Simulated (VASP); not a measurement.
All values below come from LDA (Ceperley-Alder, Perdew-Zunger), VASP's LDA PAW potentials (set 64) (plane waves; VASP).

A VASP calculation is set up with these files.

### POSCAR
```
MnSb
1
    1.9493778585    -3.3764215621    -0.0000000000
    1.9493778585     3.3764215621     0.0000000000
    0.0000000000     0.0000000000     5.2749630300
Mn Sb
2 2
Direct
  0.0000000000   0.0000000000   0.5000000000
  0.0000000000   0.0000000000   0.0000000000
  0.3333330000   0.6666670000   0.2500000000
  0.6666670000   0.3333330000   0.7500000000
```

KPOINTS:
```
Regular mesh
0
gamma
 8 8 5
0 0 0
```

INCAR:
```
ALGO=Normal
EDIFF=1E-8
EDIFFG=-0.001
ENCUT=400
IBRION=1
ISIF=2
ISMEAR=1
ISPIN=2
LASPH=.TRUE.
LCHARG=.FALSE.
LMAXMIX=4
LORBIT=10
LREAL=.FALSE.
LWAVE=.FALSE.
MAGMOM=2*2.1 2*-0.1
NELM=100
NSW=30
PREC=Accurate
SIGMA=0.1
SYSTEM=MnSb
```

POTCAR, in this order: Mn_pv Sb (LDA.64 set). Program: vasp_std.

What will the output report for the number of irreducible k-points (NKPTS), largest plane-wave count, number of space-group operations, FFT grid (NGX, NGY, NGZ)?

```yaml
number of irreducible k-points (NKPTS): 30
largest_plane_wave_count: 1273
number_of_space_group_operations: 24
FFT grid (NGX, NGY, NGZ): 28 × 28 × 36
```

The compound is MnSb in the NiAs type structure. It was relaxed first, which changed the volume by -19 %. The start is the result of an earlier pass.
